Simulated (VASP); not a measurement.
Crystal: PdAu4.

```
CELL_PARAMETERS angstrom
-2.81421 2.81421 2.81421
2.81421 -2.81421 2.81421
2.81421 2.81421 -2.81421
ATOMIC_POSITIONS crystal
Pd 0.00000 0.00000 0.00000
Au 0.50000 0.50000 0.50000
Au 0.50000 0.00000 0.00000
Au 0.00000 0.00000 0.50000
Au 0.00000 0.50000 0.00000
```

The cell was built by a generator and needn't be a form met in nature.

Base run:

| Item | Value |
| --- | --- |
| Program | VASP 6.6.1 |
| Functional | r2SCAN |
| Potentials or basis | VASP PAW PBE potentials, release 64 (Pd, Au) |
| Cutoff | 520 eV |
| k mesh | 5 × 5 × 5 |
| Occupations | fermi-dirac, width 0.1 eV |
| Spin | no spin polarisation |

Its results: band gap on the k mesh none (metal or under the smearing width); pressure 31.3 GPa.

The run is repeated on the same cell with these changes: functional from r2SCAN to PBEsol; further incar settings from ALGO = Normal; EDIFF = 1e-06; NBANDS = 35 to ALGO = Fast; EDIFF = 1e-07; NBANDS = 35. What comes out?

Band gap on the k mesh none (metal or under the smearing width); pressure 25.6 GPa.

Caveats: the pressure on the cell as given is tens of GPa (some runs); the PAW data sets were made with another functional, which shifts forces and pressure a little (some runs); so large a pressure means that the cell lies far from this level's equilibrium, or that cutoff or potentials fall short (some runs); the potentials were made for another functional, which shifts forces and pressure (some runs).

Wall times with 5 atoms in the input: PBEsol single point, 33 s; r2SCAN single point, 71 s. They ran on one MPI rank of Intel Xeon Platinum 8559C (Emerald Rapids). Launch command: `mpirun -np 1 vasp_std > vasp.out`. This isn't a like-for-like benchmark. The hosts were shared, so the times are rough.
